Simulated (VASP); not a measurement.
# B16H4CN16 in VASP: further runs

Runs on B16H4CN16. Level: PBE+D3(BJ). Tasks: single point.

Everything below comes from runs of VASP 6.6.1. Logs are shortened: lines on timing, memory, paths and dates and some standing lists are left out, and cuts for length are marked.

**1. The structure**

The cell holds a slab with vacuum, 37 atoms: a = 10.040 Å, b = 10.040 Å, c = 12.000 Å, α = 90.00°, β = 90.00°, γ = 120.00°.

The cell was built by a generator and needn't be a form met in nature.

**2. Single point, PBE+D3(BJ)**

File INCAR:

```
PREC     = Accurate       # precision mode
ENCUT    = 520            # plane-wave cutoff, eV
EDIFF    = 1E-7           # SCF threshold, eV
ISMEAR   = -1             # smearing method
SIGMA    = 0.05           # smearing width, eV
LREAL    = Auto         
LASPH    = True           # aspherical terms in the spheres
NELM     = 80             # most SCF steps
ALGO     = Fast           # electronic algorithm
ISIF     = 2              # what is computed and relaxed
LWAVE    = False          # write WAVECAR
LCHARG   = False          # write CHGCAR
GGA      = PE             # functional
IVDW     = 12             # dispersion correction
NBANDS   = 92             # bands
```

File KPOINTS:

```
Automatic mesh
0
Gamma
  1 1 1
```

File POSCAR:

```
B16H4CN16
1.0
   10.0400000000      0.0000000000      0.0000000000
   -5.0200000000      8.6948950000      0.0000000000
    0.0000000000      0.0000000000     12.0000000000
B N C H
16 16 1 4
Direct
   -0.0111893067     -0.0016216412      0.0635666667
   -0.0018640262      0.2496982425      0.0453333333
   -0.0030386126      0.4928869181      0.0663583333
   -0.0116489776      0.7377777420      0.0787583333
    0.2331919820     -0.0151698209      0.0720666667
    0.2388455847      0.2449023249      0.0662083333
    0.2325565038      0.4840771510      0.0574000000
    0.2483445351      0.7409520184      0.0576833333
    0.4957461190     -0.0065555708      0.0795666667
    0.4891933942      0.2458569080      0.0834833333
    0.4938418524      0.4947155774      0.0690750000
    0.4913863345      0.7350635057      0.0704250000
    0.7382587320     -0.0149167989      0.0738750000
    0.7384503844      0.2380362270      0.0714833333
    0.7495620793      0.4875504535      0.0939166667
    0.7476242706      0.7428381826      0.1010000000
    0.1569046356      0.0806220202      0.0582666667
    0.1568227549      0.3262949121      0.0268333333
    0.1626153414      0.5768442287      0.0611833333
    0.1556626753      0.8178592151      0.0689250000
    0.4091908931      0.0744574834      0.0675333333
    0.4096007406      0.3311138317      0.0754666667
    0.3996768059      0.5698516198      0.0650000000
    0.4200031537      0.8296477416      0.0733333333
    0.6604647248      0.0767461827      0.0755166667
    0.6531724768      0.3173011290      0.0838000000
    0.6661109959      0.5748315535      0.0819083333
    0.6575969375      0.8232416838      0.0808583333
    0.9039460395      0.0722147881      0.0665833333
    0.9105981788      0.3266744452      0.0643750000
    0.9136057905      0.5721518201      0.0947833333
    0.9140692573      0.8256683951      0.0863166667
    1.1519403657      0.2621078230      0.3216750000
    1.0597284916      0.2891581784      0.3209916667
    1.1554376983      0.1880068707      0.3835333333
    1.1521727082      0.2108593606      0.2459833333
    1.2532028816      0.3756687114      0.3224166667
```

Potentials or basis: VASP PAW PBE potentials, release 64 (B, N, C, H).

Run with:

```sh
> cat potpaw_PBE.64/B/POTCAR potpaw_PBE.64/N/POTCAR potpaw_PBE.64/C/POTCAR potpaw_PBE.64/H/POTCAR > POTCAR
> mpirun -np 1 vasp_gam > vasp.out
```

OUTCAR:

```text
PREC = Accurate
   ENCUT = 520
   EDIFF = 1E-7
   ISMEAR = -1
   LREAL = Auto
   LASPH = True
   NELM = 80
   ISIF = 2
   GGA = PE
   IVDW = 12
 IVDW          = 12

 ion  position               nearest neighbor table
   1  0.989  0.998  0.064-  29 1.38  17 1.46  32 1.53
   2  0.998  0.250  0.045-  18 1.40  30 1.45  29 1.57
   3  0.997  0.493  0.066-  19 1.44  30 1.45  31 1.45
   4  0.988  0.738  0.079-  32 1.41  31 1.46  20 1.46
   5  0.233  0.985  0.072-  20 1.45  17 1.51  21 1.53
   6  0.239  0.245  0.066-  17 1.43  22 1.49  18 1.50
[... 24 lines left out ...]
  31  0.914  0.572  0.095-  15 1.43   3 1.45   4 1.46
  32  0.914  0.826  0.086-   4 1.41  16 1.46   1 1.53
  33  0.152  0.262  0.322-  36 1.04  35 1.06  37 1.08  34 1.09
  34  0.060  0.289  0.321-  33 1.09
  35  0.155  0.188  0.384-  33 1.06
  36  0.152  0.211  0.246-  33 1.04
  37  0.253  0.376  0.322-  33 1.08

  LATTYP: Found a hexagonal cell.
 ALAT       =    10.0400000000
 C/A-ratio  =     1.1952191235

  Lattice vectors:

 A1 = (  10.0400000000,   0.0000000000,   0.0000000000)
 A2 = (  -5.0200000000,   8.6948950000,   0.0000000000)
 A3 = (   0.0000000000,   0.0000000000,  12.0000000000)

Analysis of symmetry for initial positions (statically):
=====================================================================
 Subroutine PRICEL returns:
 Original cell was already a primitive cell.

 Routine SETGRP: Setting up the symmetry group for a
 hexagonal supercell.

 Subroutine GETGRP returns: Found  1 space group operations
 (whereof  1 operations were pure point group operations)
 out of a pool of 24 trial point group operations.

The static configuration has the point symmetry C_1 .

Analysis of symmetry for dynamics (positions and initial velocities):
=====================================================================
 Subroutine PRICEL returns:
 Original cell was already a primitive cell.

 Routine SETGRP: Setting up the symmetry group for a
 hexagonal supercell.

 Subroutine GETGRP returns: Found  1 space group operations
 (whereof  1 operations were pure point group operations)
 out of a pool of 24 trial point group operations.

The dynamic configuration has the point symmetry C_1 .

 Subroutine INISYM returns: Found  1 space group operations
 (whereof  1 operations are pure point group operations),
 and found     1 'primitive' translations

[... 146 lines left out ...]
   ISIF   =      2    stress and relaxation
   ISYM   =      2    0-nonsym 1-usesym 2-fastsym
   POTIM  = 0.5000    time-step for ionic-motion
   TEBEG  =    0.0;   TEEND  =   0.0 temperature during run
   PSTRESS=    0.0 pullay stress
   NELECT =     136.0000    total number of electrons
   NUPDOWN=      -1.0000    fix difference up-down
   EMIN   =  10.00;   EMAX   =-10.00  energy-range for DOS
   EFERMI =   0.00;   METHOD = LEGACY
   ISMEAR =    -1;   SIGMA  =   0.05  broadening in eV -4-tet -1-fermi 0-gaus
   EFERMI_NEDOS =   21; number of points for ismear=-14 and -15
   IALGO  =     68    algorithm
   IMIX   =      4    mixing-type and parameters
     AMIX     =   0.40;   BMIX     =  1.00
     AMIX_MAG =   1.60;   BMIX_MAG =  1.00
  volume/ion in A,a.u.               =      28.31       191.06
  Fermi-wavevector in a.u.,A,eV,Ry     =   0.828949  1.566487  9.349341  0.687157
  Thomas-Fermi vector in A             =   1.941413
   LORBIT       =      0    0 simple, 1 ext, 2 COOP (PROOUT), +10 PAW based schemes
   GGA     = PE    functional components
   LHFCALC =     F    Hartree Fock is set to
   AEXX    =    0.0000 exact exchange contribution
   IVDW    =    12    specifies the selected vdW correction
   LEPSILON=     F    determine dielectric tensor
   LRPA    =     F    only Hartree local field effects (RPA)
 non-spin polarized calculation
 RMM-DIIS sequential band-by-band and
  energy-cutoff  :      520.00
  volume of cell :     1047.56
 maximum number of plane-waves:     14138
 NGX is ok and might be reduce to    80
   NGX = 37   NGY = 37   NGZ = 45

 number of electron     136.0000002 magnetization

 Free energy of the ion-electron system (eV)
  ---------------------------------------------------
  ext. energy  EPLUGINS =         0.00000000
  ---------------------------------------------------
  free energy    TOTEN  =      -302.13409319 eV

  energy without entropy =     -302.13409319  energy(sigma->0) =     -302.13409319

 E-fermi :  -2.8741     XC(G=0):  -3.8555

 val. band max:       -4.0885059836   @ k =   0.0000   0.0000   0.0000
 cond. band min:       0.8193295128   @ k =   0.0000   0.0000   0.0000
 fundamental gap:      4.9078354964
 Fermi energy:        -2.8740502933

 k-point     1 :       0.0000    0.0000    0.0000
  band No.  band energies     occupation
      1     -21.0825      2.00000
      2     -20.1738      2.00000
      3     -20.0312      2.00000
      4     -19.8904      2.00000
      5     -19.8273      2.00000
      6     -19.8181      2.00000
[... 72 lines left out ...]
     79       2.3461      0.00000
     80       2.9102      0.00000
 [bands above 80 left out]

------------------------ aborting loop because EDIFF is reached ----------------------------------------

 Edisp (eV)   -2.67978

 E8    (eV) :    -0.8387

  FORCE on cell =-STRESS in cart. coord.  units (eV):
  Direction    XX          YY          ZZ          XY          YZ          ZX
  --------------------------------------------------------------------------------------
  -------------------------------------------------------------------------------------
  Total      -6.21869    -3.29486    -0.57347    -0.62107     1.29604    -1.94278
  in kB      -9.51109    -5.03927    -0.87709    -0.94989     1.98220    -2.97136
  external pressure =       -5.14 kB  Pullay stress =        0.00 kB

 VOLUME and BASIS-vectors are now :
 -----------------------------------------------------------------------------
  energy-cutoff  :      520.00
  volume of cell :     1047.56
      direct lattice vectors                 reciprocal lattice vectors
    10.040000000  0.000000000  0.000000000     0.099601594  0.057505007  0.000000000
    -5.020000000  8.694895000  0.000000000     0.000000000  0.115010014  0.000000000
     0.000000000  0.000000000 12.000000000     0.000000000  0.000000000  0.083333333

 POSITION                                       TOTAL-FORCE (eV/Angst)
 -----------------------------------------------------------------------------------
      4.91580      8.68080      0.76280         2.411596     -2.345993      1.040720
      8.76780      2.17110      0.54400        -2.538102     -3.273307      1.140440
      7.53520      4.28560      0.79630        -0.902526     -0.021563      1.152413
      6.21940      6.41490      0.94510         1.648703      0.003089      0.765866
     -2.60260      8.56300      0.86480         1.476694      1.799360     -1.266864
      1.16860      2.12940      0.79450         1.016042      0.500912     -2.447286
[... 29 lines left out ...]
      0.46930      1.83340      2.95180         0.301234     -0.790445     -1.746107
      0.65630      3.26640      3.86900         0.641138      0.303136      0.229889
 -----------------------------------------------------------------------------------
    total drift:                               -0.009282     -0.002126      0.005275

  FREE ENERGIE OF THE ION-ELECTRON SYSTEM (eV)
  ---------------------------------------------------
  free  energy   TOTEN  =      -304.8138686679 eV

  energy  without entropy=     -304.8138686677  energy(sigma->0) =     -304.81386867
```

stdout:

```text
POSCAR found type information on POSCAR B N C H
 POSCAR found :  4 types and      37 ions
 scaLAPACK will be used
 LDA part: xc-table for (Slater+PW92), standard interpolation
 POSCAR, INCAR and KPOINTS ok, starting setup
 FFT: planning ... GRIDC
 FFT: planning ... GRID_SOFT
 FFT: planning ... GRID
 WAVECAR not read
 entering main loop
```

Run time: 4.5 min. Hardware: 1 thread of Intel Xeon Platinum 8375C at 2.90GHz (Ice Lake), shared host; peak memory 1 GiB.

What came out:

```yaml
Free_energy: -304.8139 eV
Largest_force: 4.296 eV/Å
Band_gap_on_the_k_mesh: 4.91 eV, direct
Dispersion_energy_per_atom: -0.072 eV
```

Forces on the atoms (eV/Å):
```
B    2.412 -2.346  1.041
B   -2.538 -3.273  1.140
B   -0.903 -0.022  1.152
B    1.649  0.003  0.766
B    1.477  1.799 -1.267
B    1.016  0.501 -2.447
B    1.619  1.994 -1.265
B   -0.280  1.530  1.931
B   -0.770  0.481 -1.078
B    0.612 -2.202 -1.224
B    0.435  0.473  0.875
B   -0.593  1.183  0.639
B   -0.623  2.010  0.156
B    1.016  1.081  0.564
B   -2.262 -0.519 -1.020
B   -0.514 -0.448 -3.039
N    0.694 -1.530  1.025
N    1.491 -0.549  1.989
N   -0.613 -0.811 -0.561
N    0.310  1.043 -0.569
N   -1.905 -0.080  1.579
N   -0.989 -1.331  0.359
N    2.111  0.325  0.089
N   -2.367 -2.215 -0.810
N    0.733 -1.490  0.006
N    0.962  2.466  0.418
N   -1.124  0.019  1.194
N    1.553 -1.846  0.837
N   -0.350  2.471 -1.060
N   -0.188 -0.150 -0.833
N   -0.189  0.078 -0.878
N   -1.825  1.337  0.122
C   -0.489  1.511  0.105
H   -0.416 -0.630  0.414
H   -0.093 -0.375  1.167
H    0.301 -0.790 -1.746
H    0.641  0.303  0.230
```

Levels at points of the mesh, in eV from the valence-band top:
```tsv
k point	band 65	band 66	band 67	band 68	band 69	band 70	band 71	band 72
(0.00, 0.00, 0.00)	-0.22	-0.18	-0.02	0.00	4.91	5.11	5.35	5.45
```

**3. Single point, PBE+D3(BJ)**

File INCAR:

```
SYSTEM = B16H4CN16
PREC     = Accurate       ! precision mode
ENCUT    = 520            ! plane-wave cutoff, eV
EDIFF    = 1E-7           ! SCF threshold, eV
ISMEAR   = -1             ! smearing method
SIGMA    = 0.05           ! smearing width, eV
LREAL    = Auto         
LASPH    = .True.         ! aspherical terms in the spheres
NELM     = 60             ! most SCF steps
ALGO     = Fast           ! electronic algorithm
ISIF     = 2              ! what is computed and relaxed
LWAVE    = .False.        ! write WAVECAR
LCHARG   = .False.        ! write CHGCAR
GGA      = PE             ! functional
IVDW     = 12             ! dispersion correction
NBANDS   = 92             ! bands
```

File KPOINTS:

```
Automatic mesh
0
Gamma
  1 1 1
  0 0 0
```

File POSCAR:

```
B16H4CN16
1.0
   10.0400000000      0.0000000000      0.0000000000
   -5.0200000000      8.6948950000      0.0000000000
    0.0000000000      0.0000000000     12.0000000000
B N C H
16 16 1 4
Direct
   -0.0087118170     -0.0179415623      0.0736333333
   -0.0092943289      0.2372081549      0.0700750000
   -0.0101686052      0.4906787259      0.0634666667
   -0.0205077335      0.7275303497      0.0701666667
    0.2481203744     -0.0088787731      0.0595416667
    0.2353097340      0.2335278344      0.0567916667
    0.2494594770      0.4866878783      0.0502250000
    0.2307685241      0.7322342593      0.0863500000
    0.4894828280     -0.0217713957      0.0742000000
    0.5007856625      0.2411529984      0.0714666667
    0.4733217173      0.4773605662      0.0750500000
    0.4904036272      0.7451498839      0.0752166667
    0.7423627031     -0.0004140361      0.0748666667
    0.7352473931      0.2369091289      0.0793583333
    0.7306580584      0.4895631287      0.0870583333
    0.7422776267      0.7471050542      0.0742083333
    0.1527172457      0.0684424596      0.0716666667
    0.1660498429      0.3215219965      0.0612500000
    0.1552323110      0.5658032673      0.0643166667
    0.1464204435      0.8169046320      0.0791833333
    0.4166986486      0.0726403252      0.0476416667
    0.4031251236      0.3166685739      0.0567166667
    0.4103103429      0.5810190922      0.0362166667
    0.3974185158      0.8131438045      0.0902250000
    0.6500379115      0.0703746279      0.0780583333
    0.6622557669      0.3224995817      0.0893083333
    0.6492632044      0.5660562894      0.1018500000
    0.6574318780      0.8368358675      0.0892083333
    0.9038315450      0.0682009386      0.0689916667
    0.9133871854      0.3250413030      0.0666750000
    0.9027583809      0.5731064032      0.0553250000
    0.9018140574      0.8143054056      0.0824166667
    1.2375065966      0.3564275359      0.3190166667
    1.1676671971      0.2986810076      0.3917333333
    1.3125397302      0.3165535639      0.2961916667
    1.1819301699      0.3691591445      0.2520750000
    1.3234028505      0.4740367768      0.3396416667
```

Potentials or basis: VASP PAW PBE potentials, release 64 (B, N, C, H).

Run with:

```sh
> cat potpaw_PBE.64/B/POTCAR potpaw_PBE.64/N/POTCAR potpaw_PBE.64/C/POTCAR potpaw_PBE.64/H/POTCAR > POTCAR
> mpirun -np 1 vasp_gam > vasp.out
```

It took 4.4 min on 1 thread of Intel Xeon Platinum 8375C at 2.90GHz (Ice Lake), shared host; peak memory 1.1 GiB.

It converged, with:

```
Free energy                : -303.1985 eV
Largest force              : 4.524 eV/Å
Band gap on the k mesh     : 4.77 eV, direct
Dispersion energy per atom : -0.073 eV
```

Forces on the atoms (eV/Å):
```
B   -2.218  0.041  0.292
B    1.235  0.552 -0.873
B    0.276 -0.663 -0.450
B    0.732  3.467  0.517
B   -1.743 -1.448  1.305
B    2.137 -1.004  0.508
B   -3.271  0.867  0.392
B   -0.027 -0.491 -1.779
B   -2.643  0.931 -0.146
B   -2.420 -1.407 -1.321
B    2.232  3.386 -1.552
B    0.746 -1.347 -0.485
B    0.127 -1.573  0.856
B    3.192  0.395 -0.627
B    3.237 -0.086 -0.945
B   -2.440 -2.341  3.005
N    2.528  0.159 -1.149
N   -3.613  0.002 -0.499
N    0.251  1.110  0.470
N    2.437  1.238 -0.461
N   -1.240 -0.764  1.451
N    1.376 -0.500  0.964
N    2.285 -1.156  2.490
N   -0.004  1.723 -0.049
N    1.831  1.610 -0.081
N   -2.263  0.968  0.216
N   -2.873  2.085 -1.670
N    1.634 -3.385 -1.629
N    1.709  1.616  0.159
N   -2.468 -1.976  0.696
N   -0.668 -3.790  1.197
N   -0.099  1.735 -1.201
C    0.982  1.190  2.308
H   -0.114 -0.139 -0.012
H    1.244 -1.310 -0.562
H   -1.848 -0.304 -1.976
H   -0.239  0.609  0.642
```

Levels at points of the mesh, in eV from the valence-band top:
```tsv
k point	band 66	band 67	band 68	band 69	band 70	band 71
(0.00, 0.00, 0.00)	-0.35	-0.31	0.00	4.77	5.07	5.15
```
